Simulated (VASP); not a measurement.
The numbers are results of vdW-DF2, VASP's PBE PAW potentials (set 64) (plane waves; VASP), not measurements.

The input files of a VASP run:

**INCAR**
```
# general
SYSTEM   = HfB2
PREC     = Accurate
ENCUT    = 520   # plane-wave cut-off (eV)
LREAL    = .False.   # projection in real space or not
LASPH    = .True.   # aspherical one-centre terms

# electronic loop
EDIFF    = 1E-7
NELM     = 100   # most electronic steps
ALGO     = Normal   # blocked Davidson
LMAXMIX  = 6

# smearing
ISMEAR   = 1   # Methfessel-Paxton
SIGMA    = 0.1   # width (eV)

# functional
GGA      = ML
LUSE_VDW = .True.
AGGAC    = 0.0
ZAB_VDW  = -1.8867

# ions
IBRION   = 2   # conjugate gradients
NSW      = 30
ISIF     = 4   # ions and shape, fixed volume
EDIFFG   = -0.01   # ionic stop

# output
LWAVE    = .False.
LCHARG   = .False.
```

POSCAR:
```
HfB2
1
    1.6087597096    -2.7864537943     0.0000000000
    1.6087597096     2.7864537943     0.0000000000
    0.0000000000     0.0000000000     3.6506801920
Hf B
1 2
Direct
  0.0000000000   0.0000000000   0.0000000000
  0.3333330000   0.6666670000   0.5000000000
  0.6666670000   0.3333330000   0.5000000000
```

**KPOINTS**
```
Automatic mesh
0
Gamma
11 11 9
0 0 0
```

POTCAR, in this order: Hf_pv B (PBE.64 set). Program: vasp_std.

The resulting files:

**OSZICAR**
```
       N       E                     dE             d eps       ncg     rms          rms(c)
DAV:   1     0.327337297931E+02    0.32734E+02   -0.84223E+03  1920   0.125E+03
DAV:   2    -0.211060550062E+02   -0.53840E+02   -0.50652E+02  2400   0.232E+02
DAV:   3    -0.230086892466E+02   -0.19026E+01   -0.18712E+01  2544   0.327E+01
DAV:   4    -0.230288340773E+02   -0.20145E-01   -0.20124E-01  2340   0.353E+00
DAV:   5    -0.230291288976E+02   -0.29482E-03   -0.29465E-03  2536   0.338E-01    0.410E+01
DAV:   6    -0.200908096106E+02    0.29383E+01   -0.77174E+00  2344   0.168E+01    0.323E+01
DAV:   7    -0.200693535255E+02    0.21456E-01   -0.13909E+00  2504   0.771E+00    0.155E+01
DAV:   8    -0.200539853884E+02    0.15368E-01   -0.25616E-01  2404   0.362E+00    0.247E+00
DAV:   9    -0.200472575471E+02    0.67278E-02   -0.34862E-02  2360   0.128E+00    0.245E-01
DAV:  10    -0.200474185171E+02   -0.16097E-03   -0.12302E-03  2340   0.315E-01    0.352E-01
DAV:  11    -0.200474697908E+02   -0.51274E-04   -0.15377E-04  2416   0.125E-01    0.867E-02
DAV:  12    -0.200474675006E+02    0.22902E-05   -0.85439E-06  2388   0.273E-02    0.534E-02
DAV:  13    -0.200474687446E+02   -0.12440E-05   -0.48150E-06  2276   0.230E-02    0.140E-03
DAV:  14    -0.200474687915E+02   -0.46945E-07   -0.15920E-07  2096   0.348E-03
   1 F= -.20047469E+02 E0= -.20047329E+02  d E =-.200475E+02
       N       E                     dE             d eps       ncg     rms          rms(c)
DAV:   1    -0.200484965410E+02   -0.10278E-02   -0.52540E-02  2028   0.197E+00    0.235E-01
DAV:   2    -0.200481661101E+02    0.33043E-03   -0.68896E-04  2416   0.231E-01    0.102E-01
DAV:   3    -0.200480130551E+02    0.15306E-03   -0.15245E-04  2368   0.987E-02    0.321E-02
DAV:   4    -0.200480063907E+02    0.66643E-05   -0.20089E-05  2768   0.374E-02    0.195E-02
DAV:   5    -0.200480064361E+02   -0.45423E-07   -0.10929E-06  2264   0.819E-03    0.750E-03
DAV:   6    -0.200480063596E+02    0.76550E-07   -0.10258E-07  1628   0.313E-03
   2 F= -.20048006E+02 E0= -.20047855E+02  d E =-.537568E-03
```

**OUTCAR**
```
------------------------ aborting loop because EDIFF is reached ----------------------------------------
  FORCE on cell =-STRESS in cart. coord.  units (eV):
  Direction    XX          YY          ZZ          XY          YZ          ZX
  --------------------------------------------------------------------------------------
  Total       -2.4420394     -2.4420398     -2.4165858      0.0000000     -0.0000000      0.0000000
  in kB     -119.5408789   -119.5408978   -118.2948901      0.0000000     -0.0000000      0.0000000
  external PRESSURE =    -119.1255556 kB  Pullay stress =       0.0000000 kB
  volume of cell :       32.73
      direct lattice vectors                 reciprocal lattice vectors
     1.606150968 -2.781935301  0.000000000     0.311303240 -0.179730995  0.000000000
     1.606150968  2.781935301 -0.000000000     0.311303240  0.179730995  0.000000000
    -0.000000000 -0.000000000  3.662548861    -0.000000000  0.000000000  0.273033900
 POSITION                                       TOTAL-FORCE (eV/Angst)
 -----------------------------------------------------------------------------------
      0.00000     -0.00000      0.00000         0.000000     -0.000000     -0.000000
      1.60615      0.92731      1.83127        -0.000000      0.000000      0.000000
      1.60615     -0.92731      1.83127         0.000000      0.000000     -0.000000
 -----------------------------------------------------------------------------------
    total drift:                                0.000000     -0.000000      0.000000
  FREE ENERGIE OF THE ION-ELECTRON SYSTEM (eV)
  ---------------------------------------------------
  free  energy   TOTEN  =       -20.0480063596 eV

  energy  without entropy=      -20.0475536270  energy(sigma->0) =      -20.04785545

 reached required accuracy - stopping structural energy minimisation
```
(Selected blocks of OUTCAR.)

### CONTCAR
```
HfB2
   1.00000000000000
     1.6061509679281545   -2.7819353010331094    0.0000000000000000
     1.6061509679281545    2.7819353010331094   -0.0000000000000000
    -0.0000000000000000   -0.0000000000000000    3.6625488605152614
  Hf              B
     1     2
Direct
     0.0000000000000000    0.0000000000000000    0.0000000000000000
     0.3333330000000032    0.6666669999999968    0.5000000000000000
     0.6666669999999968    0.3333330000000032    0.5000000000000000
```

**OUTCAR**
```
 val. band max:        6.9232684103   @ k =   0.2727   0.1818   0.0000

 cond. band min:       7.2323805768   @ k =   0.0909   0.0000   0.3333


 Fermi energy:         6.9360882424

 k-point     1 :       0.0000    0.0000    0.0000
  band No.  band energies     occupation
      1     -24.1024      2.00000
      2     -23.6628      2.00000
      3     -23.6628      2.00000
      4      -6.0661      2.00000
      5       4.0456      2.00000
      6       4.1704      2.00000
      7       4.4486      2.00000
      8       4.4487      2.00000
      9      10.5352      0.00000
     10      10.5353      0.00000
     11      10.7788      0.00000
     12      10.7788      0.00000

 k-point     2 :       0.0909    0.0000    0.0000
  band No.  band energies     occupation
      1     -24.0949      2.00000
      2     -23.7104      2.00000
      3     -23.6736      2.00000
      4      -5.9046      2.00000
      5       3.9364      2.00000
      6       3.9503      2.00000
      7       4.3547      2.00000
      8       4.4182      2.00000
      9       9.9849      0.00000
     10      10.3946      0.00000
     11      10.4299      0.00000
     12      10.7115      0.00000

 k-point     3 :       0.1818    0.0000    0.0000
  band No.  band energies     occupation
      1     -24.0747      2.00000
      2     -23.8362      2.00000
      3     -23.7024      2.00000
      4      -5.4363      2.00000
      5       2.7999      2.00000
      6       3.6812      2.00000
      7       4.3034      2.00000
      8       4.7862      2.00000
      9       8.9810      0.00000
     10      10.1642      0.00000
     11      10.2510      0.00000
     12      10.7849      0.00000

 k-point     4 :       0.2727    0.0000    0.0000
  band No.  band energies     occupation
      1     -24.0481      2.00000
      2     -23.9965      2.00000
      3     -23.7398      2.00000
      4      -4.7017      2.00000
      5       1.4260      2.00000
      6       3.4101      2.00000
...
```

Unless said otherwise, spin-orbit coupling is left out, though it shifts the bands of the heavy elements here.

The compound is HfB2 in the AlB2 type structure. It is a metal: the "val. band max" and "cond. band min" in OUTCAR are only levels of the k-mesh on either side of the Fermi energy, and their difference isn't a band gap. This cell is one point of a volume scan, at 1.06 of the reference volume. Symmetry was kept, so distortions that lower it aren't found.
